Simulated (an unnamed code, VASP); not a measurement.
# HfGe in two plane-wave programs

Wanted: the spread between two codes on one cell, functional and k mesh. The cell is invented: As first built, before any earlier steps moved the atoms: it takes the Zr structure with all of its atoms replaced by other elements, volume scaled by an estimate. It may not be a known or stable phase. The cell comes out of the VASP series on this material, whose earlier steps may have relaxed, scaled or displaced it; both programs get it as it stands.

Calculated with the unnamed code; plane waves, with VASP 6.6.1 beside it; band structure at PBE, spin-orbit coupling and band structure at r2SCAN, spin-orbit coupling.

## 1. The structure

It takes space group Cmmm (No. 65, orthorhombic). The conventional cell has a = 3.938 Å, b = 4.973 Å, c = 3.852 Å, α = 90.00°, β = 90.00°, γ = 90.00°. Nearest to Hf lie 4 Ge at 2.75 Å. Nearest to Ge lie 4 Hf at 2.75 Å. As first built, before any earlier steps moved the atoms: sites of the Zr structure (space group 229) filled with other elements, volume scaled by an estimate. Farther neighbours are not listed.

## 2. The unnamed code: band structure, PBE, spin-orbit coupling

The unnamed code runs on its fully relativistic PAW (standard-fr) files.

Levels along a path test the potential and the projectors away from the mesh points.

Input file input.yaml:

```yaml
crystal:
  lattice:
    - [1.9688546995, -2.4867352789, 0.0]
    - [1.9688546995, 2.4867352789, 0.0]
    - [0.0, 0.0, 3.8519081422]
  atoms:
    - { symbol: Hf, position: [0.5, 0.5, 0.5] }
    - { symbol: Ge, position: [0.0, 0.0, 0.0] }
hamiltonian:
  xc: pbe
  pseudopotentials: { kind: paw_fr }
magnetization:
  noncollinear: true
  spin_orbit: true
kpoints:
  mp_grid: { grid: [5, 5, 4] }
  band_path:
    path:
      - [0.0, 0.0, 0.0]
      - [0.16269, 0.16269, 0.0]
      - [0.35249, 0.35249, 0.0]
      - [0.32537, 0.42537, 0.0]
      - [0.13557, 0.4689, 0.0]
      - [0.0, 0.5, 0.0]
      - [0.0, 0.5, 0.23333]
      - [0.0, 0.5, 0.46667]
      - [0.10846, 0.47512, 0.5]
      - [0.29826, 0.43159, 0.5]
      - [0.3796, 0.3796, 0.5]
      - [0.1898, 0.1898, 0.5]
      - [0.0, 0.0, 0.5]
      - [0.0, 0.0, 0.33333]
      - [0.0, 0.0, 0.1]
      - [-0.06667, 0.06667, 0.0]
      - [-0.3, 0.3, 0.0]
      - [-0.5, 0.5, 0.0]
      - [-0.46269, 0.53731, 0.0]
      - [-0.41915, 0.58085, 0.0]
      - [-0.40671, 0.59329, 0.1]
      - [-0.40671, 0.59329, 0.33333]
      - [-0.40671, 0.59329, 0.5]
      - [-0.45025, 0.54975, 0.5]
      - [-0.49378, 0.50622, 0.5]
      - [-0.5, 0.5, 0.36667]
      - [-0.5, 0.5, 0.13333]
      - [-0.03333, 0.03333, 0.5]
      - [-0.26667, 0.26667, 0.5]
      - [-0.5, 0.5, 0.5]
    npoints: 1
scf:
  occupations: { method: gaussian, width: 0.02 }
  n_extra_bands: 14
output:
  forces: true
  stress: true
  eigenvalues: true
```

On the command line:

```console
> dft run input.yaml --threads 2 --pin off --max-ram 4608MiB --backend cpu --events-out ev --progress --plain --runs-dir out
```

Numbers of over 12 decimals in the logs are rounded to 6 here.

Log:

```text
scf.n_extra_bands = 14 over 40 filled bands (N_el = 40.0): the run solves 54 bands
Engine: dft, x86_64-unknown-linux-gnu
Pseudopotentials: kind: paw_fr
Pseudopotential: Hf, paw_fr, valence charge 26, recommended cutoff 420 eV (normal), Hf.paw#standard-fr
Pseudopotential: Ge, paw_fr, valence charge 14, recommended cutoff 420 eV (normal), Ge.paw#standard-fr
Functional definition: PBE
  parameter kappa = 0.804
  parameter beta = 0.066725
  exchange = pbe_x(kappa = kappa, mu = beta*pi^2/3)
  correlation = pbe_c(beta = beta)
non-collinear run that drives no moment, with spin-orbit: no starting moment large enough to seed its density (crystal.atoms[].spin), no starting occupations that ask for one, no magnetisation constraint and no magnetic field, so the semilocal B_xc is pinned to zero
Crystal: 2 atoms, lattice volume = 37.718 Å³
Basis set: ecut = 420 eV, 759 PW (Γ), exchange–correlation on 48×48×54 points (8 copies of the dense FFT grid, shifted against one another)
Bands: 54, of which v1, the nominal top of the filled ones, is band 40 counted from 1 (39 counted from 0)
Symmetry: 8 space group operations + 8 with time reversal
Magnetic group: BNS 65.482 (UNI 580), of the structure as read, at distance tolerance 3.4e-5 Å
k-points: 27 of 100
Projection manifold: j_resolved (fully-relativistic pseudo-atomic orbitals)
Non-local potential: Hf, projectors of the file, l = 0: 3, l = 1: 4, l = 2: 4, l = 3: 6
Non-local potential: Ge, projectors of the file, l = 0: 2, l = 1: 4, l = 2: 6, l = 3: 2
PAW form: soft (Blöchl's): semilocal exchange-correlation on the pseudo side does not see the compensation charge
PAW one-centre angular grid: Hf, 590 points (default); XC on 64 Gauss nodes
PAW one-centre angular grid: Ge, 590 points (default); XC on 64 Gauss nodes
Initial density: superposition of atomic densities (chi_scale 0.1, normalization cell, long waves kept (reshape's long-wave potential 0.00 eV rms))
Initial wavefunctions: pseudopotential atomic-orbital guess
Functional: x = pbe(κ = 0.804, μ = 0.219515), c = pbe(β = 0.066725)
SCF iter   1: F=—  HF=-20036.748544 eV  |F-HF|=—  |Δ(HF+E_count)|=         —  Δρ=6.15e-2  dr2=2.53e0  dr2_m=0.00e0 (ungated)  ethr=3.10e-3  |M|=0.00e0 ∫|m|=0.00e0 μB  |m|>n=0.0e0 m-floor=0.0e0 τ_xc=0.0e0  β_m=0.30  ⟨swp⟩=5.6  Hψ=2989  notcnv=0  defer=26
preconditioner: auto → none  [insulator: Δε(μ)=0.029 eV  Ē_g=20.964 eV  σ=0.020 eV  W_gap=0.68  n_scr=16 (ndim 8)  ℏωp=37.3 eV  f_vac=0.000  D(μ)=0.93/eV (n_scr^D=6)  ε∞_Penn≈4.2]
SCF iter   2: F=—  HF=-20035.982504 eV  |F-HF|=—  |Δ(HF+E_count)|=   7.66e-1  Δρ=2.53e-2  dr2=1.68e-1  dr2_m=0.00e0 (ungated)  ethr=3.10e-3  |M|=0.00e0 ∫|m|=0.00e0 μB  |m|>n=0.0e0 m-floor=0.0e0 τ_xc=0.0e0  β_m=0.32  ⟨swp⟩=2.3  Hψ=1398  notcnv=0  defer=196
SCF iter   3: F=—  HF=-20035.951708 eV  |F-HF|=—  |Δ(HF+E_count)|=   3.08e-2  Δρ=1.54e-2  dr2=5.47e-2  dr2_m=0.00e0 (ungated)  ethr=4.19e-4  |M|=0.00e0 ∫|m|=0.00e0 μB  |m|>n=0.0e0 m-floor=0.0e0 τ_xc=0.0e0  β_m=0.51  ⟨swp⟩=2.9  Hψ=1152  notcnv=0  defer=196
SCF iter   4: F=—  HF=-20035.950157 eV  |F-HF|=—  |Δ(HF+E_count)|=   1.55e-3  Δρ=3.45e-3  dr2=2.20e-3  dr2_m=0.00e0 (ungated)  ethr=1.37e-4  |M|=0.00e0 ∫|m|=0.00e0 μB  |m|>n=0.0e0 m-floor=0.0e0 τ_xc=0.0e0  β_m=0.49  ⟨swp⟩=2.0  Hψ=1162  notcnv=0  defer=196
SCF iter   5: F=—  HF=-20035.950627 eV  |F-HF|=—  |Δ(HF+E_count)|=   4.70e-4  Δρ=1.12e-3  dr2=1.50e-4  dr2_m=0.00e0 (ungated)  ethr=5.51e-6  |M|=0.00e0 ∫|m|=0.00e0 μB  |m|>n=0.0e0 m-floor=0.0e0 τ_xc=0.0e0  β_m=0.75  ⟨swp⟩=2.0  Hψ=1235  notcnv=0  defer=196
SCF iter   6: F=—  HF=-20035.950815 eV  |F-HF|=—  |Δ(HF+E_count)|=   1.88e-4  Δρ=1.73e-4  dr2=1.89e-5  dr2_m=0.00e0 (ungated)  ethr=3.75e-7  |M|=0.00e0 ∫|m|=0.00e0 μB  |m|>n=0.0e0 m-floor=0.0e0 τ_xc=0.0e0  β_m=0.70  ⟨swp⟩=2.0  Hψ=1171  notcnv=0  defer=196
SCF iter   7: F=—  HF=-20035.950806 eV  |F-HF|=—  |Δ(HF+E_count)|=   8.83e-6  Δρ=4.53e-5  dr2=5.94e-7  dr2_m=0.00e0 (ungated)  ethr=4.73e-8  |M|=0.00e0 ∫|m|=0.00e0 μB  |m|>n=0.0e0 m-floor=0.0e0 τ_xc=0.0e0  β_m=0.66  ⟨swp⟩=2.0  Hψ=817  notcnv=0  defer=196
SCF iter   8: F=-20035.950806 eV  HF=-20035.950806 eV  |F-HF|=2.61e-8  |Δ(HF+E_count)|=   2.98e-7  Δρ=8.18e-6  dr2=1.83e-8  dr2_m=0.00e0 (ungated)  ethr=2.50e-10  |M|=0.00e0 ∫|m|=0.00e0 μB  |m|>n=0.0e0 m-floor=0.0e0 τ_xc=0.0e0  ⟨swp⟩=9.8  Hψ=3693  notcnv=0
SCF 1 converged in 8 iterations: F = -20035.950806 eV  dr2 = 1.83e-8
  greatest PAW one-centre occupation: 0.998 electrons in one spin orbital (limit 2), on the Hf atom at site 0 (counted from 0), in its partial waves of l = 0
NSCF: frozen V_eff on 30 k-points
SCF converged after 8 iterations
Magnetization: |M| = 0.0000 μB,  M = (+0.0000, +0.0000, +0.0000) μB
Absolute magnetization: 0.0000 μB (∫|m|)
  site 0: m = (+0.0000, +0.0000, +0.0000) μB, |m| = 0.0000 μB  (R = 1.14 Å)
  site 1: m = (+0.0000, +0.0000, +0.0000) μB, |m| = 0.0000 μB  (R = 1.14 Å)
Free energy (F): -20035.950806 eV
Harris-Foulkes:  -20035.950806 eV  (|F-HF|=2.61e-8)
Internal energy: -20035.950046 eV  (E = F + TS)
E sigma→0 (E₀):  -20035.950426 eV
Entropy (-TS):   -0.000760 eV (-0.380 meV/atom)
Fermi energy:    17.238704 eV
--- Per-component energies (eV) ---
  E_band       = -50.135293
  E_kinetic    = 536.267897
  E_local      = -7190.073642  (includes V_loc(G=0)·N_el)
  E_nonlocal   = -827.762252
  E_hartree    = 3325.331350
  E_xc         = -375.992714
  E_vxc        = -331.817377  (∫ρ·V_xc dr)
  E_paw        = -8965.071848  (= ΣΔE_a)
  E_vpaw       = 1112.582714  (= ΣTr[D̂ρ^β])
  E_aug_tail   = 0.000274  (compensation charges beyond the density's cutoff)
  E_ewald      = -6538.649112
  E_smearing   = -0.000760  (= −TS)
  E_closure    = 0.000000  (closes the sum)
  Σ components = -20035.950806   (vs F -20035.950806, Δ=0.00e0)
--- Forces (eV/Å), atoms counted from 1 ---
  atom   1  Hf     0.00000000     0.00000000     0.00000000
  atom   2  Ge     0.00000000     0.00000000     0.00000000
  max |Σ_I F_I| component: 3.16e-30 eV/Å
--- Stress (GPa, compression-positive) ---
        1.291424       0.000000       0.000000
        0.000000       0.744964       0.000000
        0.000000       0.000000      -1.626243
  P = ⅓ Tr σ = 0.1367 GPa (1.367 kbar)
--- Band table (eV; the first three rows and the last of 27) ---
  k-point 0: bands = [... 36 lower, 16.6145, 16.6145, 16.9914, 16.9914, 20.2637, 20.2637, 20.6826, 20.6826, ... 10 higher]
  k-point 1: bands = [... 36 lower, 16.7780, 16.7780, 18.0054, 18.0054, 18.4806, 18.4806, 20.2300, 20.2300, ... 10 higher]
  k-point 2: bands = [... 36 lower, 16.9476, 16.9476, 17.2265, 17.2265, 19.4854, 19.4854, 19.8571, 19.8571, ... 10 higher]
  k-point 26: bands = [... 36 lower, 14.3552, 14.3552, 14.3843, 14.3843, 18.7816, 18.7816, 20.8487, 20.8487, ... 10 higher]
```

The job ended after 10 s (2 threads of AMD EPYC 7R43, shared host; peak memory 0.57 GiB).

## 3. VASP: band structure, PBE, spin-orbit coupling

The same cell, functional, mesh and smearing now go to VASP, with its own data sets and cutoff.

Lines of VASP's logs that name or quote its potential files are left out.

Input file INCAR:

```
SYSTEM = HfGe
PREC = Accurate
ENCUT = 410
EDIFF = 1E-06
NELM = 100
ISMEAR = 0
SIGMA = 0.02
LREAL = .FALSE.
ALGO = Normal
GGA = PE
LNONCOLLINEAR = .TRUE.
MAGMOM = 0 0 0 0 0 0
NBANDS = 36
GGA_COMPAT = .FALSE.
LASPH = .TRUE.
LSORBIT = .TRUE.
LMAXMIX = 4
LORBIT = 11
LWAVE = .FALSE.
LCHARG = .FALSE.
KPAR = 4
```

Input file POSCAR:

```
HfGe
1.0
    1.9688546995     -2.4867352789      0.0000000000
    1.9688546995      2.4867352789      0.0000000000
    0.0000000000      0.0000000000      3.8519081422
Hf Ge
1 1
Direct
    0.5000000000      0.5000000000      0.5000000000
    0.0000000000      0.0000000000      0.0000000000
```

Input file KPOINTS:

```
Automatic mesh
0
Gamma
5 5 4
0 0 0
```

Input file KPOINTS_OPT:

```
Line mode
16
Line-mode
Reciprocal
  0.00000000   0.00000000   0.00000000 GAMMA
  0.40671416   0.40671416   0.00000000 X

  0.40671416   0.40671416   0.00000000 X
  0.00000000   0.50000000   0.00000000 S

  0.00000000   0.50000000   0.00000000 S
  0.00000000   0.50000000   0.50000000 R

  0.00000000   0.50000000   0.50000000 R
  0.40671416   0.40671416   0.50000000 A

  0.40671416   0.40671416   0.50000000 A
  0.00000000   0.00000000   0.50000000 Z

  0.00000000   0.00000000   0.50000000 Z
  0.00000000   0.00000000   0.00000000 GAMMA

  0.00000000   0.00000000   0.00000000 GAMMA
 -0.50000000   0.50000000   0.00000000 Y

 -0.50000000   0.50000000   0.00000000 Y
 -0.40671416   0.59328584   0.00000000 X1

 -0.40671416   0.59328584   0.00000000 X1
 -0.40671416   0.59328584   0.50000000 A1

 -0.40671416   0.59328584   0.50000000 A1
 -0.50000000   0.50000000   0.50000000 T

 -0.50000000   0.50000000   0.50000000 T
 -0.50000000   0.50000000   0.00000000 Y

  0.00000000   0.00000000   0.50000000 Z
 -0.50000000   0.50000000   0.50000000 T
```

The projector-augmented-wave data sets are Hf_pv and Ge_d (PBE family, release 64).

On the command line:

```console
> mpirun -np 4 vasp_ncl
```

Log:

```text
[banner, memory and clock lines left out]
running    4 mpi-ranks, on    1 nodes
 distrk:  each k-point on    1 cores,    4 groups
 distr:  one band on    1 cores,    1 groups

 POSCAR found type information on POSCAR HfGe
 POSCAR found :  2 types and       2 ions
 LDA part: xc-table for (Slater+PW92), standard interpolation
 POSCAR, INCAR and KPOINTS ok, starting setup
 FFT: planning ... GRIDC
 FFT: planning ... GRID_SOFT
 FFT: planning ... GRID
 WAVECAR not read
 entering main loop
       N       E                     dE             d eps       ncg     rms          rms(c)
DAV:   1     0.181305035358E+03    0.18131E+03   -0.99967E+03  2504   0.264E+03
DAV:   2     0.119126428679E+02   -0.16939E+03   -0.15936E+03  1972   0.635E+02
DAV:   3    -0.155056084250E+02   -0.27418E+02   -0.26603E+02  2296   0.145E+02
DAV:   4    -0.166759108571E+02   -0.11703E+01   -0.11628E+01  2352   0.324E+01
DAV:   5    -0.167010434443E+02   -0.25133E-01   -0.25117E-01  2308   0.541E+00    0.478E+01
DAV:   6    -0.160903109966E+02    0.61073E+00   -0.74622E-01  2776   0.779E+00    0.299E+01
DAV:   7    -0.160205000655E+02    0.69811E-01   -0.30093E-01  2420   0.547E+00    0.145E+01
DAV:   8    -0.160234744734E+02   -0.29744E-02   -0.31831E-02  2724   0.204E+00    0.183E+00
DAV:   9    -0.160180925740E+02    0.53819E-02   -0.94024E-03  2316   0.111E+00    0.433E-01
DAV:  10    -0.160176520727E+02    0.44050E-03   -0.28938E-03  2656   0.634E-01    0.182E-01
DAV:  11    -0.160176509522E+02    0.11205E-05   -0.11686E-04  2108   0.120E-01    0.804E-02
DAV:  12    -0.160176471459E+02    0.38063E-05   -0.94270E-06  2476   0.408E-02    0.355E-02
DAV:  13    -0.160176483903E+02   -0.12444E-05   -0.11186E-06  1584   0.137E-02    0.469E-03
DAV:  14    -0.160176483837E+02    0.65497E-08   -0.20500E-07  1088   0.664E-03
   1 F= -.16017648E+02 E0= -.16017340E+02  d E =-.616228E-03  mag=    -0.0000     0.0000    -0.0000
 Start KPOINTS_OPT (optional k-point list driver)
k-point batch [1-27\192]
       N       E                     dE             ncg
DAV:   1    -0.290384141418E+04   -0.17451E+05     2552
DAV:   2    -0.744023948973E+04   -0.45364E+04     1960
DAV:   3    -0.817556436127E+04   -0.73532E+03     2304
DAV:   4    -0.820709079109E+04   -0.31526E+02     2292
DAV:   5    -0.820784052308E+04   -0.74973E+00     2308
DAV:   6    -0.820786698748E+04   -0.26464E-01     2316
DAV:   7    -0.820786811885E+04   -0.11314E-02     2408
DAV:   8    -0.820786816257E+04   -0.43717E-04     2248
DAV:   9    -0.820786816491E+04   -0.23336E-05     1488
DAV:  10    -0.820786816514E+04   -0.23723E-06     1240
[...]
k-point batch [190-192\192]
       N       E                     dE             ncg
DAV:   1     0.174909834804E+05   -0.31846E+04      292
DAV:   2     0.170005490816E+05   -0.49043E+03      224
DAV:   3     0.169258859427E+05   -0.74663E+02      244
DAV:   4     0.169229250126E+05   -0.29609E+01      280
DAV:   5     0.169228539636E+05   -0.71049E-01      272
DAV:   6     0.169228514115E+05   -0.25521E-02      256
DAV:   7     0.169228512765E+05   -0.13501E-03      280
DAV:   8     0.169228512703E+05   -0.61593E-05      268
DAV:   9     0.169228512700E+05   -0.26705E-06      208
```

From OUTCAR (step 3):

```text
ion  position               nearest neighbor table
   1  0.500  0.500  0.500-   2 2.75   2 2.75   2 2.75   2 2.75   2 3.15   2 3.15   2 3.15   2 3.15

  LATTYP: Found a base centered orthorhombic cell.
 ALAT       =     3.9377093990
 B/A-ratio  =     1.2630364646
 C/A-ratio  =     0.9782103634

 Subroutine GETGRP returns: Found  8 space group operations
 (whereof  8 operations were pure point group operations)

The static configuration has the point symmetry D_2h.

 Found     27 irreducible k-points:

   k-points           NKPTS =     27   k-points in BZ     NKDIM =     27   number of bands    NBANDS=     36

   dimension x,y,z NGX =    24 NGY =   24 NGZ =   28
   dimension x,y,z NGXF=    48 NGYF=   48 NGZF=   56

   ENCUT  =  410.0 eV  30.13 Ry    5.49 a.u.   5.24  5.24  6.36*2*pi/ulx,y,z

   NELECT =      24.0000    total number of electrons

 k-points in reciprocal lattice and weights: Automatic mesh
   0.00000000  0.00000000  0.00000000       0.010
   0.20000000  0.00000000  0.00000000       0.040
   0.40000000  0.00000000  0.00000000       0.040
   0.20000000  0.20000000  0.00000000       0.020
   0.40000000  0.20000000  0.00000000       0.040
  -0.40000000  0.20000000  0.00000000       0.040
  -0.20000000  0.20000000  0.00000000       0.020
   0.40000000  0.40000000  0.00000000       0.020
  -0.40000000  0.40000000  0.00000000       0.020
[...]
0.40000000  0.40000000  0.50000000       0.020
  -0.40000000  0.40000000  0.50000000       0.020

 average (electrostatic) potential at core
       1 -36.0580       2 -72.3789

 E-fermi :   6.1751

 k-point     1 :       0.0000    0.0000    0.0000
  band No.  band energies     occupation
    ...
     20       4.2814      1.00000
     21       5.5578      1.00000
     22       5.5578      1.00000
     23       5.9605      1.00000
     24       5.9605      1.00000
     25       9.1894      0.00000
     26       9.1894      0.00000
     27       9.6340      0.00000
     28       9.6340      0.00000
     29       9.6781      0.00000
    ...

 k-point     2 :       0.2000    0.0000    0.0000
  band No.  band energies     occupation
    ...
     20       4.5355      1.00000
     21       4.8388      1.00000
     22       4.8388      1.00000
     23       5.0956      1.00000
     24       5.0956      1.00000
     25       7.9864      0.00000
     26       7.9864      0.00000
     27       8.7852      0.00000
     28       8.7852      0.00000
     29       9.9487      0.00000
    ...

 k-point     3 :       0.4000    0.0000    0.0000
  band No.  band energies     occupation
    ...
     20       1.2836      1.00000
     21       4.1321      1.00000
     22       4.1321      1.00000
     23       5.1434      1.00000
     24       5.1434      1.00000
     25       8.4139      0.00000
     26       8.4139      0.00000
     27       9.8652      0.00000
     28       9.8652      0.00000
     29      10.6679      0.00000
    ...

  Total        0.2498461     -0.0015353     -0.4848838     -0.0000000      0.0000000      0.0000000
  in kB       10.6128976     -0.0652148    -20.5967687     -0.0000000      0.0000000      0.0000000
  external PRESSURE =      -3.3496953 kB  Pullay stress =       0.0000000 kB

  energy-cutoff  :      410.00
  volume of cell :       37.72
      direct lattice vectors                 reciprocal lattice vectors
     1.968854700 -2.486735279  0.000000000     0.253954748 -0.201066838  0.000000000
     1.968854700  2.486735279  0.000000000     0.253954748  0.201066838  0.000000000
     0.000000000  0.000000000  3.851908142     0.000000000  0.000000000  0.259611591

 POSITION                                       TOTAL-FORCE (eV/Angst)
 -----------------------------------------------------------------------------------
      1.96885      0.00000      1.92595         0.000000     -0.000000      0.000000
      0.00000      0.00000      0.00000         0.000000      0.000000      0.000000
 -----------------------------------------------------------------------------------
    total drift:                                0.000000     -0.000000     -0.000000

  FREE ENERGIE OF THE ION-ELECTRON SYSTEM (eV)
  ---------------------------------------------------
  free  energy   TOTEN  =       -16.0176483837 eV

  energy  without entropy=      -16.0170321555  energy(sigma->0) =      -16.01734027

 Spin-Orbit-Coupling matrix elements
 Ion:    1  E_soc:     -1.3666919
 Ion:    2  E_soc:     -0.0220060

 total charge
# of ion       s       p       d       tot
------------------------------------------
    1        0.310   6.426   1.644   8.380
    2        1.147   1.256  10.022  12.424
--------------------------------------------------
tot          1.457   7.682  11.665  20.804

 magnetization (x)
# of ion       s       p       d       tot
------------------------------------------
    1        0.000   0.000   0.000   0.000
    2        0.000   0.000   0.000   0.000
--------------------------------------------------
tot          0.000   0.000   0.000   0.000

 magnetization (y)
# of ion       s       p       d       tot
------------------------------------------
    1        0.000   0.000   0.000   0.000
    2        0.000   0.000   0.000   0.000
--------------------------------------------------
tot          0.000   0.000   0.000   0.000

 magnetization (z)
# of ion       s       p       d       tot
------------------------------------------
    1        0.000   0.000   0.000   0.000
    2        0.000   0.000   0.000   0.000
--------------------------------------------------
tot          0.000   0.000   0.000   0.000

[... 3 further parts left out ...]
```

The run ends at a pressure of -0.33 GPa.

## 4. Differences

Known differences besides the PAW data sets themselves: spin-orbit coupling enters by fully relativistic files in the unnamed code and inside the spheres in VASP; the data sets hold 40 valence electrons in the unnamed code (fully relativistic PAW (standard-fr) files) and 24 in VASP; the cutoff is 420 eV in the unnamed code and 410 eV in VASP. Total energies have different zeros and are not compared.

Both answers:

| quantity | unnamed code | VASP | difference |
| --- | --- | --- | --- |
| pressure (GPa) | 0.14 | -0.33 | +0.47 |

Levels from 3 eV below to 2 eV above the Fermi level differ by 21 meV r.m.s. and 78 meV at most; each VASP level is matched to the nearest of the unnamed code, which flatters the figure a little.

(Part 1 of 2 ends here.)

[Lines on the potential files, build, host, timing and source positions are cut from VASP's logs without a mark.]

[Logs are printed without paths, hosts, clocks, repeated set-up lines and the standing remarks that a program may print on its own settings, such as how far it seeks lower states.]

[Hosts, paths, dates, database ids (printed as entryN), source tags and the programs' standing remarks are cut or masked in the printed files.]
